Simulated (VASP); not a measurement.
# BBrCl₂: convergence, atomisation energy

BBrCl₂, molecule in box, 4 atoms in the cell. RPBE; PAW potentials Cl, B, Br (PBE set). VASP 6.6.1.

Wanted: atomisation energy within 0.03 eV.

Starting geometry: molecule relaxed first with the same functional.

The series start from Cutoff ENCUT (eV): 420; box of the atom (Å): 12; SIGMA of the atom: 0.002; vacuum between images (Å): 10; LASPH: .TRUE.; LREAL: .FALSE.. Each series keeps the choices made before it, and each single choice may use up half of a tolerance. Times cover all steps of a run.

## Cutoff ENCUT (eV)

| Cutoff ENCUT (eV) | Atomisation energy (eV) | Time (s) |
|---|---|---|
| 320 | 13.034 | 96 |
| 370 | 13.036 | 126 |
| 420 | 13.035 | 252 |
| 775 (reference) | 13.035 | 650 |

## Box of the atom (Å)

| Box of the atom (Å) | Atomisation energy (eV) |
|---|---|
| 8 | 13.044 |
| 10 | 13.035 |
| 12 | 13.034 |
| 15 (reference) | 13.034 |

## SIGMA of the atom

| SIGMA of the atom | Atomisation energy (eV) | Time (s) |
|---|---|---|
| 0.1 | 13.046 | 108 |
| 0.05 | 13.044 | 63 |
| 0.01 | 13.044 | 40 |
| 0.002 (reference) | 13.044 | 41 |

## Vacuum between images (Å)

| Vacuum between images (Å) | Atomisation energy (eV) | Time (s) |
|---|---|---|
| 6 | 13.047 | 143 |
| 8 | 13.044 | 102 |
| 10 | 13.046 | 108 |
| 13 (reference) | 13.046 | 122 |

## LREAL

| LREAL | Atomisation energy (eV) | Time (s) |
|---|---|---|
| .FALSE. | 13.047 | 143 |
| Auto | 13.047 | 137 |

## Question

The rows run from the loosest to the tightest (no order: LREAL). For each series: choose the loosest value from which every tighter one stays within half of the tolerance; where there is no order, keep the first row unless others stay within half of the tolerance and take at least 30 % less time, and then take the fastest.

## Answer

- Cutoff ENCUT (eV): 320
- box of the atom (Å): 8
- SIGMA of the atom: 0.1
- vacuum between images (Å): 6
- LREAL: .FALSE.

- SIGMA of the atom: the chosen value ran slower here than the next tighter one.
- vacuum between images (Å): the chosen value ran slower here than the next tighter one.

## All choices together

| Input | Atomisation energy (eV) | Time (s) |
|---|---|---|
| program defaults with spin kept, smaller boxes (naive) | 13.438 | 11 |
| chosen settings | 13.047 | 143 |
| reference settings throughout | 13.034 | 1468 |

The tolerance is met.

## The input

INCAR.step1:
```
SYSTEM = BBrCl2
PREC = Accurate
ENCUT = 320
EDIFF = 1E-6
ISMEAR = 0
SIGMA = 0.1
LREAL = .FALSE.
LASPH = .TRUE.
ALGO = All
NELM = 300
LWAVE = .FALSE.
LCHARG = .FALSE.
GGA = RP
ISYM = 0
ISPIN = 2
MAGMOM = 1
ISEARCH = 1
LMAXMIX = 4
NBANDS = 10
```

INCAR.step2, as INCAR.step1 but for:
```
- NBANDS = 10
+ NBANDS = 8
```

INCAR.step4:
```
SYSTEM = BBrCl2
PREC = Accurate
ENCUT = 320
EDIFF = 1E-6
ISMEAR = 0
SIGMA = 0.01
LREAL = .FALSE.
LASPH = .TRUE.
ALGO = Normal
NELM = 120
LWAVE = .FALSE.
LCHARG = .FALSE.
GGA = RP
ISYM = 0
IBRION = 2
NSW = 40
EDIFFG = -0.01
```

KPOINTS:
```
Automatic mesh
0
Gamma
  1 1 1
  0 0 0
```

POSCAR.step1:
```
Cl
1.0
    8.0000000000      0.0000000000      0.0000000000
    0.0000000000      8.4000000000      0.0000000000
    0.0000000000      0.0000000000      8.8000000000
Cl
1
Direct
    0.5000000000      0.5000000000      0.5000000000
```

POSCAR.step2:
```
B
1.0
    8.0000000000      0.0000000000      0.0000000000
    0.0000000000      8.4000000000      0.0000000000
    0.0000000000      0.0000000000      8.8000000000
B
1
Direct
    0.5000000000      0.5000000000      0.5000000000
```

POSCAR.step3:
```
Br
1.0
    8.0000000000      0.0000000000      0.0000000000
    0.0000000000      8.4000000000      0.0000000000
    0.0000000000      0.0000000000      8.8000000000
Br
1
Direct
    0.5000000000      0.5000000000      0.5000000000
```

POSCAR.step4:
```
BBrCl2
1.0
    8.7300000000      0.0000000000      0.0000000000
    0.0000000000      8.7300000000      0.0000000000
    0.0000000000      0.0000000000      8.7300000000
Cl B Br
2 1 1
Direct
    0.5920248274      0.6168247338      0.6561354924
    0.5760815278      0.3454967806      0.4390453976
    0.5291951138      0.5351523221      0.4841329099
    0.4079751726      0.6545032194      0.3438645076
```

Commands (each step's output is kept before the next begins):
```
cat potpaw_PBE.64/Cl/POTCAR > POTCAR
cp INCAR.step1 INCAR
cp POSCAR.step1 POSCAR
mpirun -np 4 vasp_gam > vasp.out
cat potpaw_PBE.64/B/POTCAR > POTCAR
rm WAVECAR CHG
cp INCAR.step2 INCAR
cp POSCAR.step2 POSCAR
mpirun -np 4 vasp_gam > vasp.out
cat potpaw_PBE.64/Br/POTCAR > POTCAR
rm WAVECAR CHG
cp INCAR.step1 INCAR
cp POSCAR.step3 POSCAR
mpirun -np 4 vasp_gam > vasp.out
cat potpaw_PBE.64/Cl/POTCAR potpaw_PBE.64/B/POTCAR potpaw_PBE.64/Br/POTCAR > POTCAR
rm WAVECAR CHG
cp INCAR.step4 INCAR
cp POSCAR.step4 POSCAR
mpirun -np 4 vasp_gam > vasp.out
```

The chosen input took VASP 6.6.1 143 s on 4 cores (AMD EPYC 7R13 (Zen 3)), a shared host.

## An input that fails: atoms smeared 0.5 eV wide and run with ALGO = Normal

It runs to its end, but against the unchanged starting input it is off by 0.136 eV in the atomisation energy.

Changes against the starting input:
```
(steps 1 and 2 and 3)
- SIGMA = 0.002
- ALGO = All
- ISYM = 0
- ISEARCH = 1
+ SIGMA = 0.5
+ ALGO = Normal
+ ISYM = 2
```
